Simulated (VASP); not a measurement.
Level of theory: MS2 meta-GGA, VASP's PBE PAW potentials (set 64) (plane waves; VASP).

A VASP calculation is set up with these files.

KPOINTS:
```
Automatic mesh
0
Gamma
9 9 9
0 0 0
```

INCAR:
```
! general
SYSTEM  = EuO
PREC    = Accurate
ENCUT   = 520
LREAL   = .FALSE.
LASPH   = .TRUE.

! electronic loop
EDIFF   = 1E-7
NELM    = 100
ALGO    = Normal
LMAXMIX = 6
LMIXTAU = .TRUE.

! smearing
ISMEAR  = 0
SIGMA   = 0.05

! functional
METAGGA = MS2

! ions
ISIF    = 2

! output
LWAVE   = .FALSE.
LCHARG  = .FALSE.
```

### POSCAR
```
EuO
1
    0.0000000000     2.4974363160     2.4974363160
    2.4974363160     0.0000000000     2.4974363160
    2.4974363160     2.4974363160     0.0000000000
Eu O
1 1
Direct
  0.0000000000   0.0000000000   0.0000000000
  0.5000000000   0.5000000000   0.5000000000
```

POTCAR, in this order: Eu_2 O (PBE.64 set). Program: vasp_std.

What VASP printed:

File OUTCAR:
```
 ion  position               nearest neighbor table
   1  0.000  0.000  0.000-   2 2.50   2 2.50   2 2.50   2 2.50   2 2.50   2 2.50
   2  0.500  0.500  0.500-   1 2.50   1 2.50   1 2.50   1 2.50   1 2.50   1 2.50
  LATTYP: Found a face centered cubic cell.
 ALAT       =     4.9948726320
 Subroutine PRICEL returns:
 Original cell was already a primitive cell.
 Subroutine GETGRP returns: Found 48 space group operations
The static configuration has the point symmetry O_h .
The dynamic configuration has the point symmetry O_h .
 Subroutine INISYM returns: Found 48 space group operations
 Subroutine IBZKPT returns following result:
 Found     35 irreducible k-points:

 Following reciprocal coordinates:
            Coordinates               Weight
  0.000000  0.000000  0.000000      1.000000
  0.111111  0.000000  0.000000      8.000000
  0.222222  0.000000  0.000000      8.000000
  0.333333  0.000000  0.000000      8.000000
  0.444444  0.000000  0.000000      8.000000
  0.111111  0.111111  0.000000      6.000000
  0.222222  0.111111  0.000000     24.000000
  0.333333  0.111111  0.000000     24.000000
  0.444444  0.111111  0.000000     24.000000
 -0.444444  0.111111  0.000000     24.000000
 -0.333333  0.111111  0.000000     24.000000
 -0.222222  0.111111  0.000000     24.000000
 -0.111111  0.111111  0.000000     12.000000
  0.222222  0.222222  0.000000      6.000000
  0.333333  0.222222  0.000000     24.000000
  0.444444  0.222222  0.000000     24.000000
 -0.444444  0.222222  0.000000     24.000000
 -0.333333  0.222222  0.000000     24.000000
 -0.222222  0.222222  0.000000     12.000000
  0.333333  0.333333  0.000000      6.000000
  0.444444  0.333333  0.000000     24.000000
 -0.444444  0.333333  0.000000     24.000000
 -0.333333  0.333333  0.000000     12.000000
  0.444444  0.444444  0.000000      6.000000
...
```

### OSZICAR
```
       N       E                     dE             d eps       ncg     rms          rms(c)
DAV:   1     0.111388113563E+03    0.11139E+03   -0.66014E+03   786   0.130E+03
DAV:   2     0.359469337787E+01   -0.10779E+03   -0.10124E+03  1050   0.351E+02
DAV:   3    -0.826652698190E+01   -0.11861E+02   -0.11342E+02  1225   0.112E+02
DAV:   4    -0.852071192227E+01   -0.25418E+00   -0.25343E+00  1254   0.154E+01
DAV:   5    -0.852298228320E+01   -0.22704E-02   -0.22697E-02  1141   0.120E+00    0.176E+01
DAV:   6    -0.186983673512E+01    0.66531E+01   -0.19243E+01  1221   0.392E+01    0.180E+01
DAV:   7    -0.368327141670E+01   -0.18134E+01   -0.19446E+00  1077   0.138E+01    0.922E+00
DAV:   8    -0.432236113011E+01   -0.63909E+00   -0.55593E-01  1144   0.116E+01    0.144E+00
DAV:   9    -0.365170669600E+01    0.67065E+00   -0.38545E-01  1140   0.951E+00    0.567E-01
DAV:  10    -0.356094732032E+01    0.90759E-01   -0.17179E-01   794   0.594E+00    0.257E-01
DAV:  11    -0.366819988642E+01   -0.10725E+00   -0.93548E-02   794   0.417E+00    0.164E-01
DAV:  12    -0.367489995698E+01   -0.67001E-02   -0.46203E-03   901   0.969E-01    0.393E-02
DAV:  13    -0.367449901746E+01    0.40094E-03   -0.90053E-04  1206   0.507E-01    0.526E-02
DAV:  14    -0.367508757939E+01   -0.58856E-03   -0.73065E-04  1138   0.379E-01    0.393E-02
DAV:  15    -0.367518143547E+01   -0.93856E-04   -0.75438E-05   851   0.121E-01    0.142E-02
DAV:  16    -0.367519202898E+01   -0.10594E-04   -0.21556E-05  1127   0.589E-02    0.180E-03
DAV:  17    -0.367519854255E+01   -0.65136E-05   -0.22764E-06   976   0.185E-02    0.237E-03
DAV:  18    -0.367519912195E+01   -0.57940E-06   -0.18449E-06  1084   0.187E-02    0.180E-03
DAV:  19    -0.367519957969E+01   -0.45774E-06   -0.13729E-07   703   0.528E-03    0.563E-04
DAV:  20    -0.367519963381E+01   -0.54128E-07   -0.35145E-08   448   0.262E-03
   1 F= -.36751996E+01 E0= -.36751996E+01  d E =-.232423E-13
```

File OUTCAR:
```
------------------------ aborting loop because EDIFF is reached ----------------------------------------
  FORCE on cell =-STRESS in cart. coord.  units (eV):
  Direction    XX          YY          ZZ          XY          YZ          ZX
  --------------------------------------------------------------------------------------
  Total       -1.2552546     -1.2552546     -1.2552546     -0.0000000      0.0000000      0.0000000
  in kB      -64.5548879    -64.5548879    -64.5548879     -0.0000000      0.0000000      0.0000000
  external PRESSURE =     -64.5548879 kB  Pullay stress =       0.0000000 kB
  volume of cell :       31.15
      direct lattice vectors                 reciprocal lattice vectors
     0.000000000  2.497436316  2.497436316    -0.200205305  0.200205305  0.200205305
     2.497436316  0.000000000  2.497436316     0.200205305 -0.200205305  0.200205305
     2.497436316  2.497436316  0.000000000     0.200205305  0.200205305 -0.200205305
 POSITION                                       TOTAL-FORCE (eV/Angst)
 -----------------------------------------------------------------------------------
      0.00000      0.00000      0.00000        -0.000000      0.000000      0.000000
      2.49744      2.49744      2.49744         0.000000     -0.000000     -0.000000
 -----------------------------------------------------------------------------------
    total drift:                                0.000000      0.000000      0.000000
  FREE ENERGIE OF THE ION-ELECTRON SYSTEM (eV)
  ---------------------------------------------------
  free  energy   TOTEN  =        -3.6751996338 eV

  energy  without entropy=       -3.6751996338  energy(sigma->0) =       -3.67519963
```
(Selected blocks of OUTCAR.)

The 4f electrons are frozen in the core of the lanthanide potential, so 4f levels, which can set the real gap, and their magnetism are missing.

The compound is EuO in the rock salt structure. This cell is one point of a volume scan, at 1.06 of the reference volume.
